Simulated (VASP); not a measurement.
Calculation: PBE GGA, VASP's PBE PAW potentials (set 64) (plane waves; VASP).

VASP ran on this input.

POSCAR:
```
Ga36N35O
1
    4.8683178927    -8.4321738171     0.0000000000
    4.8683178927     8.4321738171     0.0000000000
    0.0000000000     0.0000000000    10.5562839806
Ga N O
36 35 1
Direct
  0.2222220000   0.1111110000   0.2500000000
  0.1111110000   0.2222220000   0.0000000000
  0.2222220000   0.1111110000   0.7500000000
  0.1111110000   0.2222220000   0.5000000000
  0.2222220000   0.4444440000   0.2500000000
  0.1111110000   0.5555560000   0.0000000000
  0.2222220000   0.4444440000   0.7500000000
  0.1111110000   0.5555560000   0.5000000000
  0.2222220000   0.7777780000   0.2500000000
  0.1111110000   0.8888890000   0.0000000000
  0.2222220000   0.7777780000   0.7500000000
  0.1111110000   0.8888890000   0.5000000000
  0.5555560000   0.1111110000   0.2500000000
  0.4444440000   0.2222220000   0.0000000000
  0.5555560000   0.1111110000   0.7500000000
  0.4398540000   0.2203680000   0.5044820000
  0.5571430000   0.4459850000   0.2461240000
  0.4444440000   0.5555560000   0.0000000000
  0.5555560000   0.4444440000   0.7500000000
  0.4408870000   0.5486690000   0.4999970000
  0.5555560000   0.7777780000   0.2500000000
  0.4444440000   0.8888890000   0.0000000000
  0.5555560000   0.7777780000   0.7500000000
  0.4444440000   0.8888890000   0.5000000000
  0.8888890000   0.1111110000   0.2500000000
  0.7777780000   0.2222220000   0.0000000000
  0.8888890000   0.1111110000   0.7500000000
  0.7777780000   0.2222220000   0.5000000000
  0.8888890000   0.4444440000   0.2500000000
  0.7777780000   0.5555560000   0.0000000000
  0.8888890000   0.4444440000   0.7500000000
  0.7834170000   0.5577960000   0.5017320000
  0.8888890000   0.7777780000   0.2500000000
  0.7777780000   0.8888890000   0.0000000000
  0.8888890000   0.7777780000   0.7500000000
  0.7777780000   0.8888890000   0.5000000000
  0.2182470000   0.1085630000   0.4372870000
  0.1111110000   0.2222220000   0.1885000000
  0.2222220000   0.1111110000   0.9385000000
  0.1111110000   0.2222220000   0.6885000000
  0.2181940000   0.4424130000   0.4413840000
  0.1111110000   0.5555560000   0.1885000000
  0.2222220000   0.4444440000   0.9385000000
  0.1111110000   0.5555560000   0.6885000000
  0.2222220000   0.7777780000   0.4385000000
  0.1111110000   0.8888890000   0.1885000000
  0.2222220000   0.7777780000   0.9385000000
  0.1111110000   0.8888890000   0.6885000000
  0.5504540000   0.1084560000   0.4393280000
  0.4420400000   0.2202410000   0.1914730000
  0.5555560000   0.1111110000   0.9385000000
  0.4438350000   0.2176940000   0.6847170000
  0.4459240000   0.5541460000   0.1876730000
  0.5555560000   0.4444440000   0.9385000000
  0.4420270000   0.5538220000   0.6897780000
  0.5533160000   0.7744600000   0.4406690000
  0.4444440000   0.8888890000   0.1885000000
  0.5555560000   0.7777780000   0.9385000000
  0.4444440000   0.8888890000   0.6885000000
  0.8888890000   0.1111110000   0.4385000000
  0.7777780000   0.2222220000   0.1885000000
  0.8888890000   0.1111110000   0.9385000000
  0.7777780000   0.2222220000   0.6885000000
  0.8917550000   0.4504960000   0.4378200000
  0.7795290000   0.5531190000   0.1930920000
  0.8888890000   0.4444440000   0.9385000000
  0.7794330000   0.5603620000   0.6876710000
  0.8907020000   0.7818900000   0.4348710000
  0.7777780000   0.8888890000   0.1885000000
  0.8888890000   0.7777780000   0.9385000000
  0.7777780000   0.8888890000   0.6885000000
  0.5580270000   0.4449200000   0.4424060000
```

**INCAR**
```
SYSTEM  =  Ga36N35O
PREC  =  Normal; ENCUT  =  400; LREAL  =  Auto
LASPH  =  .TRUE.; ISYM  =  0; NELECT  =  287.0
EDIFF  =  1E-5; NELM  =  100; NELMIN  =  4
ALGO  =  Fast; LMAXMIX  =  4
ISMEAR  =  0; SIGMA  =  0.05
GGA  =  PE
ISPIN  =  2; MAGMOM  =  72*0.0139; NUPDOWN  =  1
IBRION  =  2; NSW  =  60; ISIF  =  2
EDIFFG  =  -0.03
LWAVE  =  .TRUE.; LCHARG  =  .FALSE.; LORBIT  =  10
```

**KPOINTS**
```
Automatic mesh
0
Gamma
1 1 1
0 0 0
```

POTCAR, in this order: Ga N O (PBE.64 set). Program: vasp_gam.

The run wrote:

### OSZICAR
```
...
DAV:   1     0.198412341951E+04    0.19841E+04   -0.12965E+05   744   0.122E+03
DAV:   2    -0.278743403588E+03   -0.22629E+04   -0.21494E+04   932   0.290E+02
DAV:   3    -0.501682964398E+03   -0.22294E+03   -0.21975E+03   872   0.968E+01
DAV:   4    -0.508548959338E+03   -0.68660E+01   -0.68148E+01   920   0.174E+01
DAV:   5    -0.508770946245E+03   -0.22199E+00   -0.22169E+00   944   0.281E+00    0.529E+01
RMM:   6    -0.435521041505E+03    0.73250E+02   -0.30791E+02   728   0.295E+01    0.214E+01
RMM:   7    -0.438967630855E+03   -0.34466E+01   -0.62446E+01   728   0.136E+01    0.124E+01
RMM:   8    -0.438090143367E+03    0.87749E+00   -0.44383E+00   728   0.447E+00    0.297E+00
RMM:   9    -0.438158398608E+03   -0.68255E-01   -0.89037E-01   745   0.179E+00    0.139E+00
RMM:  10    -0.438164281165E+03   -0.58826E-02   -0.39276E-01   820   0.912E-01    0.770E-01
RMM:  11    -0.438170404313E+03   -0.61231E-02   -0.47159E-02   816   0.350E-01    0.513E-01
RMM:  12    -0.438176490177E+03   -0.60859E-02   -0.16495E-02   728   0.263E-01    0.274E-01
RMM:  13    -0.438174669435E+03    0.18207E-02   -0.56315E-03   728   0.141E-01    0.755E-02
RMM:  14    -0.438174793727E+03   -0.12429E-03   -0.31053E-03   730   0.955E-02    0.502E-02
RMM:  15    -0.438174775132E+03    0.18595E-04   -0.41888E-04   739   0.422E-02    0.159E-02
RMM:  16    -0.438174811644E+03   -0.36512E-04   -0.29771E-04   734   0.311E-02    0.239E-02
RMM:  17    -0.438174797401E+03    0.14243E-04   -0.72905E-05   625   0.151E-02    0.975E-03
RMM:  18    -0.438174797567E+03   -0.16552E-06   -0.49181E-05   601   0.116E-02
   1 F= -.43817480E+03 E0= -.43815814E+03  d E =-.438175E+03  mag=     1.0000
       N       E                     dE             d eps       ncg     rms          rms(c)
DAV:   1    -0.438401498944E+03   -0.22670E+00   -0.11470E+02   784   0.267E+01    0.254E+00
RMM:   2    -0.438545275811E+03   -0.14378E+00   -0.25571E+00   728   0.345E+00    0.120E+00
RMM:   3    -0.438532110745E+03    0.13165E-01   -0.33633E-01   747   0.122E+00    0.796E-01
RMM:   4    -0.438519284688E+03    0.12826E-01   -0.10352E-01   731   0.614E-01    0.313E-01
RMM:   5    -0.438521663482E+03   -0.23788E-02   -0.35202E-02   840   0.309E-01    0.155E-01
RMM:   6    -0.438521663247E+03    0.23507E-06   -0.33286E-03   735   0.121E-01    0.957E-02
RMM:   7    -0.438521769309E+03   -0.10606E-03   -0.11545E-03   782   0.648E-02    0.354E-02
RMM:   8    -0.438521767500E+03    0.18091E-05   -0.21794E-04   768   0.293E-02    0.182E-02
RMM:   9    -0.438521775961E+03   -0.84603E-05   -0.10623E-04   732   0.172E-02    0.113E-02
RMM:  10    -0.438521775067E+03    0.89347E-06   -0.14396E-05   442   0.782E-03
   2 F= -.43852178E+03 E0= -.43850654E+03  d E =-.346978E+00  mag=     1.0000
       N       E                     dE             d eps       ncg     rms          rms(c)
DAV:   1    -0.438591473098E+03   -0.69697E-01   -0.10691E+01   784   0.824E+00    0.737E-01
RMM:   2    -0.438604297105E+03   -0.12824E-01   -0.24047E-01   728   0.106E+00    0.369E-01
RMM:   3    -0.438603079878E+03    0.12172E-02   -0.31283E-02   760   0.360E-01    0.245E-01
RMM:   4    -0.438601572713E+03    0.15072E-02   -0.10870E-02   728   0.197E-01    0.776E-02
RMM:   5    -0.438601777734E+03   -0.20502E-03   -0.30864E-03   846   0.908E-02    0.457E-02
RMM:   6    -0.438601772022E+03    0.57123E-05   -0.25011E-04   723   0.339E-02    0.283E-02
RMM:   7    -0.438601775188E+03   -0.31664E-05   -0.99540E-05   712   0.193E-02
   3 F= -.43860178E+03 E0= -.43858623E+03  d E =-.426978E+00  mag=     1.0000
       N       E                     dE             d eps       ncg     rms          rms(c)
DAV:   1    -0.438629844634E+03   -0.28073E-01   -0.98213E+00   768   0.795E+00    0.629E-01
RMM:   2    -0.438645325136E+03   -0.15481E-01   -0.20184E-01   728   0.954E-01    0.280E-01
RMM:   3    -0.438645709263E+03   -0.38413E-03   -0.24937E-02   763   0.335E-01    0.199E-01
RMM:   4    -0.438644864696E+03    0.84457E-03   -0.57997E-03   728   0.160E-01    0.620E-02
RMM:   5    -0.438644947055E+03   -0.82359E-04   -0.13617E-03   829   0.715E-02    0.333E-02
RMM:   6    -0.438644956642E+03   -0.95868E-05   -0.22322E-04   747   0.301E-02    0.185E-02
RMM:   7    -0.438644959441E+03   -0.27990E-05   -0.39967E-05   543   0.135E-02
   4 F= -.43864496E+03 E0= -.43862965E+03  d E =-.431843E-01  mag=     1.0000
       N       E                     dE             d eps       ncg     rms          rms(c)
DAV:   1    -0.438645001736E+03   -0.45094E-04   -0.12458E-02   840   0.282E-01    0.233E-02
RMM:   2    -0.438645023370E+03   -0.21634E-04   -0.26797E-04   724   0.346E-02    0.994E-03
RMM:   3    -0.438645025094E+03   -0.17243E-05   -0.36674E-05   516   0.127E-02    0.705E-03
RMM:   4    -0.438645024551E+03    0.54299E-06   -0.72259E-06   438   0.580E-03
   5 F= -.43864502E+03 E0= -.43862973E+03  d E =-.432494E-01  mag=     1.0000
       N       E                     dE             d eps       ncg     rms          rms(c)
DAV:   1    -0.438651045677E+03   -0.60206E-02   -0.13766E+00   728   0.290E+00    0.234E-01
RMM:   2    -0.438653486743E+03   -0.24411E-02   -0.30106E-02   728   0.356E-01    0.101E-01
RMM:   3    -0.438653591056E+03   -0.10431E-03   -0.34998E-03   793   0.125E-01    0.707E-02
RMM:   4    -0.438653493250E+03    0.97807E-04   -0.63530E-04   728   0.546E-02    0.229E-02
RMM:   5    -0.438653499619E+03   -0.63691E-05   -0.14511E-04   764   0.244E-02    0.122E-02
RMM:   6    -0.438653500382E+03   -0.76314E-06   -0.35680E-05   523   0.113E-02
   6 F= -.43865350E+03 E0= -.43863820E+03  d E =-.847583E-02  mag=     1.0000
       N       E                     dE             d eps       ncg     rms          rms(c)
DAV:   1    -0.438653807902E+03   -0.30828E-03   -0.16845E-01   832   0.101E+00    0.825E-02
RMM:   2    -0.438654111642E+03   -0.30374E-03   -0.36932E-03   728   0.125E-01    0.359E-02
RMM:   3    -0.438654126401E+03   -0.14758E-04   -0.43634E-04   796   0.439E-02    0.250E-02
RMM:   4    -0.438654115312E+03    0.11088E-04   -0.78014E-05   693   0.192E-02    0.829E-03
RMM:   5    -0.438654115994E+03   -0.68201E-06   -0.15355E-05   448   0.844E-03
   7 F= -.43865412E+03 E0= -.43863882E+03  d E =-.909144E-02  mag=     1.0000
       N       E                     dE             d eps       ncg     rms          rms(c)
DAV:   1    -0.438656024186E+03   -0.19089E-02   -0.66858E-01   728   0.209E+00    0.145E-01
RMM:   2    -0.438656985487E+03   -0.96130E-03   -0.12326E-02   728   0.241E-01    0.634E-02
RMM:   3    -0.438657043343E+03   -0.57855E-04   -0.16433E-03   788   0.872E-02    0.474E-02
RMM:   4    -0.438656993717E+03    0.49626E-04   -0.29786E-04   730   0.380E-02    0.149E-02
RMM:   5    -0.438656997090E+03   -0.33736E-05   -0.70252E-05   680   0.174E-02
   8 F= -.43865700E+03 E0= -.43864162E+03  d E =-.288110E-02  mag=     1.0000
       N       E                     dE             d eps       ncg     rms          rms(c)
DAV:   1    -0.438657071149E+03   -0.77432E-04   -0.43826E-02   848   0.535E-01    0.383E-02
RMM:   2    -0.438657139700E+03   -0.68551E-04   -0.85062E-04   728   0.636E-02    0.175E-02
RMM:   3    -0.438657144737E+03   -0.50375E-05   -0.11775E-04   697   0.233E-02    0.131E-02
RMM:   4    -0.438657141709E+03    0.30278E-05   -0.22097E-05   456   0.104E-02
   9 F= -.43865714E+03 E0= -.43864174E+03  d E =-.302571E-02  mag=     1.0000
       N       E                     dE             d eps       ncg     rms          rms(c)
DAV:   1    -0.438657998621E+03   -0.85388E-03   -0.38617E-01   752   0.159E+00    0.106E-01
RMM:   2    -0.438658522481E+03   -0.52386E-03   -0.65658E-03   728   0.177E-01    0.468E-02
RMM:   3    -0.438658584399E+03   -0.61918E-04   -0.11059E-03   804   0.667E-02    0.361E-02
RMM:   4    -0.438658554511E+03    0.29889E-04   -0.16798E-04   732   0.291E-02    0.108E-02
RMM:   5    -0.438658555423E+03   -0.91261E-06   -0.36969E-05   513   0.133E-02
  10 F= -.43865856E+03 E0= -.43864313E+03  d E =-.141371E-02  mag=     1.0000
```

### OUTCAR
```
------------------------ aborting loop because EDIFF is reached ----------------------------------------
  FORCE on cell =-STRESS in cart. coord.  units (eV):
  Direction    XX          YY          ZZ          XY          YZ          ZX
  --------------------------------------------------------------------------------------
  Total      -26.5482881    -26.1368451    -34.2243505     -0.0018958      0.0047992      0.0203568
  in kB      -49.0780801    -48.3174724    -63.2683133     -0.0035046      0.0088719      0.0376323
  external PRESSURE =     -53.5546219 kB  Pullay stress =       0.0000000 kB
  volume of cell :      866.68
      direct lattice vectors                 reciprocal lattice vectors
     4.868317893 -8.432173817  0.000000000     0.102704879 -0.059296690  0.000000000
     4.868317893  8.432173817  0.000000000     0.102704879  0.059296690  0.000000000
     0.000000000  0.000000000 10.556283981     0.000000000  0.000000000  0.094730305
  FREE ENERGIE OF THE ION-ELECTRON SYSTEM (eV)
  ---------------------------------------------------
  free  energy   TOTEN  =      -438.6585554233 eV

  energy  without entropy=     -438.6276998111  energy(sigma->0) =     -438.64312762

 total charge

# of ion       s       p       d       tot
------------------------------------------
    1        0.982   1.337   0.355   2.675
    2        0.983   1.334   0.352   2.669
    3        0.982   1.331   0.351   2.665
    4        0.982   1.336   0.355   2.674
    5        0.982   1.336   0.354   2.673
    6        0.983   1.334   0.352   2.669
    7        0.982   1.332   0.351   2.666
    8        0.981   1.327   0.349   2.658
    9        0.982   1.334   0.353   2.670
   10        0.982   1.334   0.352   2.669
   11        0.982   1.332   0.351   2.665
   12        0.981   1.326   0.349   2.657
   13        0.983   1.338   0.355   2.676
   14        0.982   1.330   0.351   2.664
   15        0.983   1.333   0.352   2.667
   16        0.985   1.277   0.347   2.609
   17        0.983   1.290   0.352   2.625
   18        0.982   1.331   0.351   2.664
   19        0.982   1.338   0.356   2.676
   20        0.985   1.277   0.347   2.609
   21        0.983   1.338   0.355   2.675
   22        0.983   1.334   0.352   2.669
   23        0.982   1.332   0.352   2.666
   24        0.981   1.328   0.350   2.659
   25        0.983   1.337   0.354   2.674
   26        0.983   1.335   0.353   2.670
   27        0.983   1.338   0.354   2.675
   28        0.982   1.336   0.355   2.674
   29        0.982   1.338   0.355   2.676
   30        0.982   1.330   0.351   2.664
   31        0.982   1.332   0.351   2.666
   32        0.985   1.276   0.346   2.608
   33        0.982   1.337   0.355   2.675
   34        0.983   1.335   0.352   2.670
   35        0.983   1.332   0.352   2.666
   36        0.982   1.337   0.355   2.675
   37        1.231   2.443   0.000   3.674
   38        1.230   2.443   0.000   3.673
   39        1.230   2.441   0.000   3.671
   40        1.230   2.442   0.000   3.673
   41        1.231   2.443   0.000   3.674
   42        1.230   2.443   0.000   3.673
   43        1.230   2.441   0.000   3.672
   44        1.230   2.441   0.000   3.671
   45        1.230   2.442   0.000   3.672
   46        1.230   2.443   0.000   3.673
   47        1.231   2.440   0.000   3.671
   48        1.230   2.440   0.000   3.670
   49        1.231   2.444   0.000   3.674
   50        1.230   2.444   0.000   3.674
   51        1.230   2.441   0.000   3.671
   52        1.230   2.442   0.000   3.672
   53        1.230   2.444   0.000   3.674
   54        1.230   2.442   0.000   3.672
   55        1.230   2.442   0.000   3.672
   56        1.231   2.443   0.000   3.674
   57        1.230   2.444   0.000   3.673
   58        1.230   2.441   0.000   3.671
   59        1.230   2.441   0.000   3.671
   60        1.229   2.446   0.000   3.674
   61        1.230   2.444   0.000   3.674
   62        1.231   2.441   0.000   3.672
   63        1.230   2.442   0.000   3.673
   64        1.231   2.443   0.000   3.674
   65        1.230   2.444   0.000   3.674
   66        1.230   2.441   0.000   3.671
   67        1.230   2.442   0.000   3.672
   68        1.231   2.443   0.000   3.674
   69        1.230   2.443   0.000   3.673
   70        1.230   2.441   0.000   3.671
   71        1.230   2.442   0.000   3.673
   72        1.578   3.455   0.000   5.033
--------------------------------------------------
tot         80.008 136.742  12.681 229.432

 magnetization (x)

# of ion       s       p       d       tot
------------------------------------------
    1       -0.001   0.000   0.004   0.003
    2       -0.002   0.000   0.005   0.004
    3       -0.001  -0.001   0.004   0.002
    4       -0.001  -0.000   0.003   0.001
    5       -0.001   0.000   0.004   0.003
    6       -0.002  -0.000   0.005   0.003
    7       -0.001  -0.001   0.004   0.002
    8       -0.001  -0.001   0.002   0.001
    9       -0.001   0.001   0.004   0.003
...
```
(Selected blocks of OUTCAR.)

**CONTCAR**
```
Ga36N35O
   1.00000000000000
     4.8683178927000004   -8.4321738171000007    0.0000000000000000
     4.8683178927000004    8.4321738171000007    0.0000000000000000
     0.0000000000000000    0.0000000000000000   10.5562839805999999
  Ga              N               O
    36    35     1
Direct
     0.2210312376230192    0.1106420100572097    0.2496857766856086
     0.1108206915649285    0.2220604677996283    0.0000999892992132
     0.2215998771944732    0.1109055392963407    0.7507226920932926
     0.1091988326279758    0.2212152285345245    0.5009785468706830
     0.2214111099756381    0.4435377741188914    0.2497991794902384
     0.1113153631212906    0.5556717633360064    0.0002690350523606
     0.2212226864249941    0.4435823196160544    0.7507065945297434
     0.1111398476514863    0.5554981040193849    0.5003707091762151
     0.2222825726728356    0.7776491771560786    0.2503074347966645
     0.1112193561762960    0.8888185605444839    0.0000664330651901
     0.2222770818074008    0.7777754113401565    0.7503986504336018
     0.1110957063036095    0.8888451255386309    0.5002038867100022
     0.5559105151050298    0.1104050846550325    0.2498328700377534
     0.4443653718839830    0.2217905753400681    0.0002276347796680
     0.5558693117908247    0.1106329811674587    0.7506196893958846
     0.4393895060022509    0.2126585690850811    0.5024699012031935
     0.5557478406808760    0.4441161404538722    0.2427581980584856
     0.4442442988244824    0.5555266676880167    0.0000411289483944
     0.5556060207842307    0.4441673216417974    0.7513014975136550
     0.4396531381955261    0.5590417158477494    0.5026638994108188
     0.5558531979663649    0.7780713728787296    0.2498629029693466
     0.4444070825466859    0.8887697222238711    0.0003398645668469
     0.5557562927498522    0.7779814981202049    0.7506474642524561
     0.4440657328299117    0.8883269404407503    0.5003376435429273
     0.8883854625410396    0.1108724355764681    0.2500226596477295
     0.7777432637169979    0.2221687083291611    0.0003863062313104
     0.8884140228275343    0.1110424887442621    0.7506242161418342
     0.7777501411056694    0.2220506953366797    0.5008301398307123
     0.8896137588108262    0.4439874080609140    0.2497362754903160
     0.7781207482154425    0.5556802059435499    0.0001124044115225
     0.8890893481176225    0.4441965596712233    0.7506829836368455
     0.7868822126204830    0.5603842519728635    0.5024673932934317
     0.8893116754828890    0.7786380930029670    0.2495589225848190
     0.7777149860692724    0.8889565097495614    0.0002195942768594
     0.8889857194054102    0.7786205770416978    0.7507156546339221
     0.7776179162568470    0.8894341223454391    0.5008179273109528
     0.2221197710421938    0.1121330922748067    0.4380234540568036
     0.1105716977505177    0.2218381406306781    0.1881744184671941
     0.2225310314891737    0.1112900043202585    0.9386388098666248
     0.1105838451289801    0.2218022911549011    0.6887283676665447
     0.2222045139145471    0.4432195664982329    0.4382075917678776
     0.1114422122750520    0.5555329945164696    0.1884054754130378
     0.2224235666598411    0.4444912870463346    0.9385830673718384
     0.1110159484220713    0.5553759901022294    0.6883440722249772
     0.2220515901418956    0.7776098104655521    0.4384824978489767
     0.1112122477892413    0.8887882396896155    0.1882612208633132
     0.2223648171919755    0.7777938184381122    0.9383634608010146
     0.1109633680909981    0.8889238509126222    0.6883007283633618
     0.5556390310976677    0.1115568432725205    0.4381208549475890
     0.4444008719359834    0.2220835046689372    0.1899290569983246
     0.5554245264424493    0.1110647032318930    0.9384922436027766
     0.4448230801923119    0.2228335213765356    0.6881174409319817
     0.4446154586563321    0.5550565423095145    0.1897224203212320
     0.5556355544719386    0.4442889085319570    0.9392409946718315
     0.4445872197499083    0.5545292943627853    0.6882295677779829
     0.5556092747503901    0.7765862150759953    0.4381677971190033
     0.4444798307145221    0.8885629669963260    0.1884764220835858
     0.5553000387314376    0.7773089646051238    0.9385134823573748
     0.4445898448047292    0.8886761023947615    0.6882799688219400
     0.8879044166185556    0.1107985409401922    0.4381391402390929
     0.7776604493302274    0.2222171590474644    0.1883187081560714
     0.8886409140203609    0.1110598927190761    0.9383805124247384
     0.7776188196970962    0.2224394010357332    0.6886102387894377
     0.8879649007900718    0.4439890274559894    0.4380362031197350
     0.7778247990912976    0.5554011564000576    0.1898371969090895
     0.8888741834310914    0.4445894695296661    0.9385877450766646
     0.7769352245861624    0.5553700943113042    0.6880674425954085
     0.8878407605255584    0.7776529619003090    0.4379522324870519
     0.7776002456113605    0.8887474750927564    0.1882171130915998
     0.8887600922573604    0.7776100175239965    0.9385834884516593
     0.7775413134443843    0.8888592280702400    0.6885544543973416
     0.5554726114783182    0.4440407964222301    0.4380300095443707
```

At this cut-off the stress carries a Pulay error, which pulls relaxed volumes low. The cell is charged, with a uniform compensating background. The supercell is sampled at Γ alone, which is coarse: total energies, pressure and levels can be off, energies of defects by several tenths of an eV.

The cell is a supercell with a defect, built from GaN (wurtzite): O_N, charge +2. Oxygen on a nitrogen site is a single donor, so the second electron comes out of the valence band: the spin, held at one unpaired electron, spreads over the nitrogen atoms of the whole cell, with almost none on oxygen. This is the +1 donor plus a delocalised hole, not a true +2 state of the defect.
